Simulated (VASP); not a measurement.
Level of theory: PBEsol GGA, VASP's PBE PAW potentials (set 64) (plane waves; VASP 6.6.1).

A VASP calculation is set up with these files.

INCAR:
```
# general
SYSTEM   = CdS
PREC     = Accurate
ENCUT    = 400
LREAL    = .FALSE.
LASPH    = .TRUE.

# electronic loop
EDIFF    = 1E-7
NELM     = 100
ALGO     = Normal
LMAXMIX  = 4

# smearing
ISMEAR   = 0
SIGMA    = 0.01

# functional
GGA      = PS

# ions
ISIF     = 2

# output
LWAVE    = .FALSE.
LCHARG   = .FALSE.

# other
LCALCPOL = .TRUE.
DIPOL    = 0.123 0.137 0.151
```

**KPOINTS**
```
Automatic
0
G
 7 7 4
0 0 0
```

File POSCAR:
```
CdS
6.7092150
  0.6147479010   0.0000000000   0.0000000000
 -0.3073739505   0.5323872495   0.0000000000
  0.0000000000   0.0000000000   1.0000000354
Cd S
2 2
Cart
  0.3073742579   0.1774622390   0.4385000155
 -0.0000003074   0.3549250105  -0.0615000022
  0.3073742579   0.1774622390   0.9385000333
 -0.0000003074   0.3549250105   0.4385000155
```

POTCAR, in this order: Cd S (PBE.64 set). Program: vasp_std.

Output of the run:

### OSZICAR
```
       N       E                     dE             d eps       ncg     rms          rms(c)
DAV:   1     0.217459382266E+03    0.21746E+03   -0.15647E+04  1056   0.123E+03
DAV:   2    -0.261097009860E+01   -0.22007E+03   -0.21620E+03  1188   0.330E+02
DAV:   3    -0.139158603297E+02   -0.11305E+02   -0.11274E+02  1230   0.771E+01
DAV:   4    -0.140318405570E+02   -0.11598E+00   -0.11594E+00  1248   0.775E+00
DAV:   5    -0.140339636687E+02   -0.21231E-02   -0.21230E-02  1260   0.101E+00    0.133E+01
DAV:   6    -0.128966048220E+02    0.11374E+01   -0.29301E+00  1458   0.199E+01    0.101E+01
DAV:   7    -0.128674780728E+02    0.29127E-01   -0.10573E+00  1226   0.622E+00    0.402E+00
DAV:   8    -0.128554903863E+02    0.11988E-01   -0.18053E-01  1262   0.483E+00    0.686E-01
DAV:   9    -0.128536950896E+02    0.17953E-02   -0.25100E-02  1164   0.222E+00    0.170E-01
DAV:  10    -0.128537637399E+02   -0.68650E-04   -0.12331E-03  1242   0.355E-01    0.986E-02
DAV:  11    -0.128538831196E+02   -0.11938E-03   -0.63908E-04  1278   0.241E-01    0.880E-02
DAV:  12    -0.128538790845E+02    0.40350E-05   -0.92626E-05  1248   0.931E-02    0.298E-02
DAV:  13    -0.128538795030E+02   -0.41849E-06   -0.36612E-06  1176   0.142E-02    0.321E-02
DAV:  14    -0.128538817937E+02   -0.22907E-05   -0.16381E-05  1158   0.215E-02    0.187E-02
DAV:  15    -0.128538826577E+02   -0.86397E-06   -0.51375E-06  1320   0.224E-02    0.164E-02
DAV:  16    -0.128538819391E+02    0.71863E-06   -0.67018E-07  1164   0.737E-03    0.131E-02
DAV:  17    -0.128538811168E+02    0.82224E-06   -0.14153E-06  1208   0.789E-03    0.571E-03
DAV:  18    -0.128538808117E+02    0.30508E-06   -0.78295E-07  1244   0.446E-03    0.180E-03
DAV:  19    -0.128538808108E+02    0.98044E-09   -0.13957E-08   588   0.113E-03
   1 F= -.12853881E+02 E0= -.12853881E+02  d E =-.221310E-38
```

**OUTCAR**
```
------------------------ aborting loop because EDIFF is reached ----------------------------------------
  FORCE on cell =-STRESS in cart. coord.  units (eV):
  Direction    XX          YY          ZZ          XY          YZ          ZX
  --------------------------------------------------------------------------------------
  Total        4.7486497      4.7486489     -1.9423633      0.0000000     -0.0000000      0.0000000
  in kB       76.9734366     76.9734222    -31.4848183      0.0000000     -0.0000000      0.0000000
  external PRESSURE =      40.8206801 kB  Pullay stress =       0.0000000 kB
  volume of cell :       98.84
      direct lattice vectors                 reciprocal lattice vectors
     4.124475839  0.000000000  0.000000000     0.242455051  0.139981502  0.000000000
    -2.062237919  3.571900520  0.000000000     0.000000000  0.279963004  0.000000000
     0.000000000  0.000000000  6.709215238     0.000000000  0.000000000  0.149048728
 POSITION                                       TOTAL-FORCE (eV/Angst)
 -----------------------------------------------------------------------------------
      2.06224      1.19063      2.94199        -0.000000      0.000000      0.000000
     -0.00000      2.38127      6.29660         0.000000     -0.000000      0.000000
      2.06224      1.19063      6.29660        -0.000000      0.000000      0.000000
     -0.00000      2.38127      2.94199         0.000000     -0.000000     -0.000000
 -----------------------------------------------------------------------------------
    total drift:                               -0.001310      0.000756      0.000018
  FREE ENERGIE OF THE ION-ELECTRON SYSTEM (eV)
  ---------------------------------------------------
  free  energy   TOTEN  =       -12.8538808108 eV

  energy  without entropy=      -12.8538808108  energy(sigma->0) =      -12.85388081

            Ionic dipole moment: p[ion]=(    -8.09222   -17.61661     9.05744 ) |e| Angst

 Total electronic dipole moment: p[elc]=(    -0.00001    -0.00000    -5.27344 ) |e| Angst
```
(Selected blocks of OUTCAR.)

The structure comes from a computed database's CdS entry (P6_3mc); how it stands against other phases isn't given here. It was relaxed first. The relaxed cell has space group P6_3/mmc.
